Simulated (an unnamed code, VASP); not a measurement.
# Cross-check of Al19As19H30 (H-capped AlAs nanowire along [111]) between VASP and the unnamed code, part 2 of 2

Wanted: the spread between two codes on one cell, functional and k mesh. The cell is taken from a series of runs on this material, whose earlier steps may have relaxed, scaled, displaced or heated it; both programs get it as it stands.

VASP 6.6.1 and the unnamed code.

So far: Starting point; the unnamed code: single point, PBE.

## 3. VASP: single point, PBE

Level of this step: PBE; plane waves and PAW (Al, As, H) (VASP).

The same cell, functional, mesh and smearing now go to VASP, with its own data sets.

Lines of VASP's logs that name or quote its potential files are left out.

INCAR reads:

```
SYSTEM = Al19As19H30
PREC = Accurate
ENCUT = 400
EDIFF = 1E-06
NELM = 120
ISMEAR = -1
SIGMA = 0.025
LREAL = Auto
ALGO = Normal
GGA = PE
NBANDS = 144
LORBIT = 11
LWAVE = .FALSE.
LCHARG = .FALSE.
ISIF = 2
LASPH = .TRUE.
GGA_COMPAT = .FALSE.
EFERMI = MIDGAP
KPAR = 2
```

POSCAR reads:

```
Al19As19H30
1.0
   19.5859900000      0.0000000000      0.0000000000
    0.0000000000     21.1670800000      0.0000000000
    0.0000000000      0.0000000000      9.8051400000
Al As H
19 19 30
Direct
    0.3952300000      0.3307900000      0.9937100000
    0.3977300000      0.4468100000      0.3424900000
    0.2852800000      0.3869800000      0.6548600000
    0.3925200000      0.6705600000      0.9936600000
    0.2878800000      0.5028300000      0.9936200000
    0.2856300000      0.6158500000      0.3264800000
    0.4008700000      0.5542100000      0.6764600000
    0.6043800000      0.3307800000      0.9938200000
    0.6019600000      0.4467800000      0.3425600000
    0.4997800000      0.2724100000      0.3270900000
    0.4999500000      0.3957200000      0.6765200000
    0.6072100000      0.6705100000      0.9937000000
    0.4998500000      0.5014200000      0.0028100000
    0.4998900000      0.6104700000      0.3424800000
    0.5016200000      0.7305300000      0.6548400000
    0.5988200000      0.5542500000      0.6765000000
    0.7134600000      0.3852200000      0.6550300000
    0.7118100000      0.5027800000      0.9937300000
    0.7141300000      0.6158200000      0.3267700000
    0.4015900000      0.3376500000      0.2483000000
    0.3939800000      0.4447600000      0.5920000000
    0.2967300000      0.3928600000      0.9093900000
    0.3958300000      0.6619600000      0.2481800000
    0.2975500000      0.5044900000      0.2480900000
    0.2976900000      0.6087100000      0.5804600000
    0.3956700000      0.5570800000      0.9259900000
    0.5980000000      0.3376300000      0.2483400000
    0.6059100000      0.4448100000      0.5920500000
    0.5004500000      0.2857000000      0.5810400000
    0.4998100000      0.3901200000      0.9260900000
    0.6039700000      0.6619200000      0.2482000000
    0.4998600000      0.5013600000      0.2544200000
    0.4998200000      0.6145200000      0.5919800000
    0.4998900000      0.7184100000      0.9093500000
    0.6040500000      0.5570200000      0.9260500000
    0.7029100000      0.3927800000      0.9095200000
    0.7021700000      0.5044600000      0.2482700000
    0.7013200000      0.6099300000      0.5807400000
    0.3959400000      0.2593500000      0.9421200000
    0.3389800000      0.3045600000      0.3058800000
    0.2938000000      0.3157200000      0.6025600000
    0.2231800000      0.4300600000      0.6033200000
    0.2345200000      0.3597100000      0.9689800000
    0.3253100000      0.7058100000      0.9423200000
    0.3960700000      0.7286700000      0.3058100000
    0.2213400000      0.5391100000      0.9421600000
    0.2352200000      0.4709500000      0.3057100000
    0.2185400000      0.6517900000      0.2789000000
    0.2341500000      0.5792100000      0.6415200000
    0.2912800000      0.6737000000      0.6440400000
    0.6035300000      0.2593300000      0.9422800000
    0.6605700000      0.3045100000      0.3060300000
    0.4997000000      0.2006700000      0.2794900000
    0.4428300000      0.2481200000      0.6447700000
    0.5599100000      0.2496000000      0.6419700000
    0.6744500000      0.7056400000      0.9421900000
    0.6036300000      0.7286100000      0.3059100000
    0.4317300000      0.7606200000      0.6004100000
    0.5739800000      0.7574000000      0.6053900000
    0.5000100000      0.7848300000      0.9689700000
    0.7022900000      0.3137900000      0.6057300000
    0.7766800000      0.4260200000      0.6006000000
    0.7649900000      0.3594800000      0.9692800000
    0.7783900000      0.5389700000      0.9422100000
    0.7644900000      0.4708700000      0.3058200000
    0.7813500000      0.6515500000      0.2791400000
    0.7654400000      0.5829800000      0.6447700000
    0.7050500000      0.6757300000      0.6412100000
```

KPOINTS reads:

```
Automatic mesh
0
Gamma
1 1 2
0 0 0
```

The projector-augmented-wave data sets are Al, As and H (PBE family, release 64).

Command:

```bash
> mpirun -np 8 vasp_std
```

Numbers of over 12 decimals in the logs are rounded to 6 here.

The log of the run:

```text
[banner, memory and clock lines left out]
running    8 mpi-ranks, on    1 nodes
[...]
|                                                                             |
|           W    W    AA    RRRRR   N    N  II  N    N   GGGG   !!!           |
|           W    W   A  A   R    R  NN   N  II  NN   N  G    G  !!!           |
|           W    W  A    A  R    R  N N  N  II  N N  N  G       !!!           |
|           W WW W  AAAAAA  RRRRR   N  N N  II  N  N N  G  GGG   !            |
|           WW  WW  A    A  R   R   N   NN  II  N   NN  G    G                |
|           W    W  A    A  R    R  N    N  II  N    N   GGGG   !!!           |
|                                                                             |
|     For optimal performance we recommend to set                             |
|       NCORE = 2 up to number-of-cores-per-socket                            |
|     NCORE specifies how many cores store one orbital (NPAR=cpu/NCORE).      |
|     This setting can greatly improve the performance of VASP for DFT.       |
|     The default, NCORE=1 might be grossly inefficient on modern             |
|     multi-core architectures or massively parallel machines. Do your        |
|     Unfortunately you need to use the default for GW and RPA                |
|     calculations (for HF NCORE is supported but not extensively tested      |
|     yet).                                                                   |
|                                                                             |

 LDA part: xc-table for (Slater+PW92), standard interpolation
 POSCAR, INCAR and KPOINTS ok, starting setup
[...]
entering main loop
       N       E                     dE             d eps       ncg     rms          rms(c)
DAV:   1     0.866577791425E+03    0.86658E+03   -0.44812E+04   592   0.696E+02
DAV:   2    -0.127412159426E+03   -0.99399E+03   -0.96071E+03   848   0.148E+02
DAV:   3    -0.274665122626E+03   -0.14725E+03   -0.14608E+03   696   0.592E+01
DAV:   4    -0.281093489584E+03   -0.64284E+01   -0.64118E+01   768   0.145E+01
[...]
DAV:  26    -0.268476455463E+03   -0.53561E-05   -0.17583E-07   528   0.726E-04    0.237E-04
DAV:  27    -0.268476457125E+03   -0.16628E-05   -0.54998E-08   560   0.434E-04    0.263E-04
DAV:  28    -0.268476458058E+03   -0.93296E-06   -0.19920E-08   488   0.241E-04
   1 F= -.26847646E+03 E0= -.26847646E+03  d E =0.000000E+00
```

From OUTCAR (step 3):

```text
 POSITION                                       TOTAL-FORCE (eV/Angst)
 -----------------------------------------------------------------------------------
      7.74097      7.00186      9.74347        -0.000925     -0.006969      0.004240
      7.78994      9.45766      3.35816         0.002281     -0.001285      0.000551
      5.58749      8.19124      6.42099         0.002176      0.000496     -0.007987
      7.68789     14.19380      9.74298        -0.005807      0.004412     -0.000306
      5.63841     10.64344      9.74258        -0.004347      0.004145      0.001379
      5.59435     13.03575      3.20118        -0.005572      0.001588      0.010227
      7.85144     11.73101      6.63279        -0.011966      0.009905     -0.018453
     11.83738      7.00165      9.74454        -0.000315     -0.008356      0.003922
     11.78998      9.45703      3.35885         0.000104     -0.000923     -0.000365
      9.78869      5.76612      3.20716         0.000404     -0.004555      0.006923
      9.79202      8.37624      6.63337        -0.001955     -0.014899     -0.016938
     11.89281     14.19274      9.74337         0.003893      0.003477      0.003620
      9.79006     10.61360      0.02755        -0.000715     -0.001189     -0.000034
      9.79084     12.92187      3.35806         0.000608     -0.000707      0.002420
[...]
-----------------------------------------------------------------------------------
    total drift:                               -0.001843      0.005407     -0.007881

  FREE ENERGIE OF THE ION-ELECTRON SYSTEM (eV)
  ---------------------------------------------------
  free  energy   TOTEN  =      -268.4764580585 eV

  energy  without entropy=     -268.4764580585  energy(sigma->0) =     -268.47645806

[... 2 further parts left out ...]
```

## 4. Comparison

Known differences besides the potentials themselves: the data sets hold 372 valence electrons in the unnamed code (on its PAW soft_1 files) and 182 in VASP; the cutoff is 420 eV in the unnamed code and 400 eV in VASP (PREC = Accurate, projectors in real space). Total energies have different zeros and are not compared.

Compared:

```tsv
quantity	unnamed code	VASP	difference
gap on the k mesh (eV)	2.599	2.594	+0.006
```

Forces on 7 of the 68 atoms, those with the largest forces and the largest differences (eV/Å; atoms numbered as in POSCAR):

```tsv
atom	unnamed code x, y, z	VASP x, y, z
As22	0.006, 0.003, -0.005	0.070, 0.041, -0.047
As25	0.003, -0.003, 0.009	0.079, -0.046, -0.060
As29	0.002, 0.003, 0.004	-0.008, 0.093, -0.071
As38	-0.004, -0.002, 0.006	-0.082, -0.048, -0.060
H50	0.006, 0.004, 0.000	-0.002, 0.087, 0.038
H57	0.001, 0.003, 0.001	0.000, 0.087, 0.035
H67	0.000, -0.008, 0.000	0.076, -0.043, 0.038
```

The forces differ by 33 meV/Å r.m.s., where the r.m.s. force is 0.003 eV/Å in the unnamed code and 0.034 eV/Å in VASP: the atoms lie near their places of rest in the unnamed code, so a percentage would say little (all taken over all components). A gap on the mesh is an upper bound, since the band edges may lie between its points. Where the cell holds vacuum, a pressure given here is an average over it and none of the material.

## 5. Results

```yaml
r_m_s_force_difference_single_point_pbe: 33 meV/Å
```

What this shows: The r.m.s. force difference is 33 meV/Å (single point, PBE), beyond the 12 meV/Å picked in this series as the mark of a large difference. The data sets hold unlike numbers of valence electrons (372 in the unnamed code and 182 in VASP), so part of the differences may come from the potentials. What causes the difference of the single point, PBE pair stays open here. Such differences can come from data sets, numerical settings and the points named under the comparisons, not from the functional's error against experiment.

[Lines on the potential files, build, host, timing and source positions are cut from VASP's logs without a mark.]

[Logs are printed without paths, hosts, clocks, repeated set-up lines and the standing remarks that a program may print on its own settings, such as how far it seeks lower states.]

[Hosts, paths, dates, database ids (printed as entryN), source tags and the programs' standing remarks are cut or masked in the printed files.]

[VASP runs that did not converge can be left out without a line of their own.]
